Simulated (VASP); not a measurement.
Output of a VASP run:

**OSZICAR**
```
       N       E                     dE             d eps       ncg     rms          rms(c)
DAV:   1     0.349436880775E+03    0.34944E+03   -0.23236E+04  1860   0.178E+03
DAV:   2     0.512884983478E+00   -0.34892E+03   -0.33953E+03  1944   0.385E+02
DAV:   3    -0.358086879552E+02   -0.36322E+02   -0.35055E+02  2222   0.122E+02
DAV:   4    -0.368629312399E+02   -0.10542E+01   -0.10512E+01  2252   0.213E+01
DAV:   5    -0.368860014435E+02   -0.23070E-01   -0.23062E-01  2256   0.324E+00    0.162E+01
DAV:   6    -0.349568093983E+02    0.19292E+01   -0.67149E+00  2443   0.803E+01    0.114E+01
DAV:   7    -0.348683873236E+02    0.88422E-01   -0.49127E+00  2127   0.186E+01    0.586E+00
DAV:   8    -0.348620776392E+02    0.63097E-02   -0.14024E-01  2691   0.281E+00    0.220E+00
DAV:   9    -0.348533572490E+02    0.87204E-02   -0.51238E-02  2387   0.405E+00    0.286E-01
DAV:  10    -0.348521341735E+02    0.12231E-02   -0.92480E-03  2899   0.145E+00    0.193E-01
DAV:  11    -0.348524012662E+02   -0.26709E-03   -0.16787E-03  2225   0.272E-01    0.692E-02
DAV:  12    -0.348523964846E+02    0.47816E-05   -0.15542E-04  2436   0.930E-02    0.435E-02
DAV:  13    -0.348523908422E+02    0.56423E-05   -0.19220E-04  2844   0.102E-01    0.264E-02
DAV:  14    -0.348523929406E+02   -0.20984E-05   -0.50675E-05  2341   0.874E-02    0.269E-02
DAV:  15    -0.348523921784E+02    0.76224E-06   -0.65257E-06  2195   0.133E-02
   1 F= -.11589095E+02 E0= -.11589095E+02  d E =-.115891E+02
```

**OUTCAR**
```
------------------------ aborting loop because EDIFF is reached ----------------------------------------
  FORCE on cell =-STRESS in cart. coord.  units (eV):
  Direction    XX          YY          ZZ          XY          YZ          ZX
  --------------------------------------------------------------------------------------
  Total       23.2863852     23.2863852     23.2981236      0.0000000     -0.0000000      0.0000000
  in kB      300.2977366    300.2977366    300.4491129      0.0000000     -0.0000000      0.0000000
  external PRESSURE =       0.3481954 kB  Pullay stress =     300.0000000 kB
  volume of cell :      124.24
      direct lattice vectors                 reciprocal lattice vectors
    -2.518833214  2.518833214  4.895553343     0.000000000  0.198504608  0.102133501
     2.518833214 -2.518833214  4.895553343     0.198504608  0.000000000  0.102133501
     2.518833214  2.518833214 -4.895553343     0.198504608  0.198504608  0.000000000
 POSITION                                       TOTAL-FORCE (eV/Angst)
 -----------------------------------------------------------------------------------
      0.00000      0.00000      0.00000        -0.000000      0.000000     -0.000000
      0.00000      2.51883      2.44778        -0.000000      0.000000      0.000000
      0.00000      0.00000      4.89555        -0.000000      0.000000      0.000000
      2.51883      0.00000      2.44778        -0.000000      0.000000      0.000000
      1.20157      1.25942      6.11944         0.001638      0.000000     -0.000000
      1.25942     -1.20157      3.67167        -0.000000     -0.001638      0.000000
      1.31727      1.25942      1.22389        -0.001638      0.000000      0.000000
      1.25942      3.72040     -1.22389        -0.000000      0.001638     -0.000000
 -----------------------------------------------------------------------------------
    total drift:                                0.000014      0.000014      0.000006
  FREE ENERGIE OF THE ION-ELECTRON SYSTEM (eV)
  ---------------------------------------------------
  free  energy   TOTEN  =       -34.8523921784 eV

  energy  without entropy=      -34.8523921784  energy(sigma->0) =      -34.85239218
  enthalpy is  TOTEN    =       -11.5890947365 eV   P V=       23.2632974418

 reached required accuracy - stopping structural energy minimisation
```
(Selected blocks of OUTCAR.)

File POSCAR:
```
ZnSiP2
1
   -2.5188332140     2.5188332140     4.8955533434
    2.5188332140    -2.5188332140     4.8955533434
    2.5188332140     2.5188332140    -4.8955533434
Zn Si P
2 2 4
Direct
  0.0000000000   0.0000000000   0.0000000000
  0.7500000000   0.2500000000   0.5000000000
  0.5000000000   0.5000000000   0.0000000000
  0.2500000000   0.7500000000   0.5000000000
  0.8750000000   0.8635166642   0.4885166642
  0.1364833358   0.6250000000   0.0114833358
  0.3750000000   0.3864833358   0.5114833358
  0.6135166642   0.1250000000   0.9885166642
```

Write an INCAR and KPOINTS that could have produced this output.

One answer among several that fit: the input of the run itself, PBE GGA, plane waves, VASP's PBE PAW potentials (set 64).

### KPOINTS
```
Automatic mesh
0
Gamma
 6 6 6
0 0 0
```

### INCAR
```
EDIFF=1E-6
LMAXMIX=4
ENCUT=500   ! plane-wave cut-off (eV)
SYSTEM=ZnSiP2
LASPH=.TRUE.   ! aspherical one-centre terms
LCHARG=.FALSE.
NSW=40   ! most ionic steps
NELM=100   ! most electronic steps
SIGMA=0.05   ! width (eV)
LREAL=.FALSE.   ! projection in real space or not
ISIF=3   ! ions, shape and volume
ALGO=Normal   ! blocked Davidson
ISMEAR=0
PREC=Accurate
PSTRESS=300   ! kbar
LWAVE=.FALSE.
IBRION=2   ! conjugate gradients
GGA=PE   ! PBE
EDIFFG=-0.02   ! ionic stop
```

POTCAR, in this order: Zn Si P (PBE.64 set). Program: vasp_std.

The compound is ZnSiP2 in the chalcopyrite structure. It was relaxed first under an external pressure of 30 GPa.
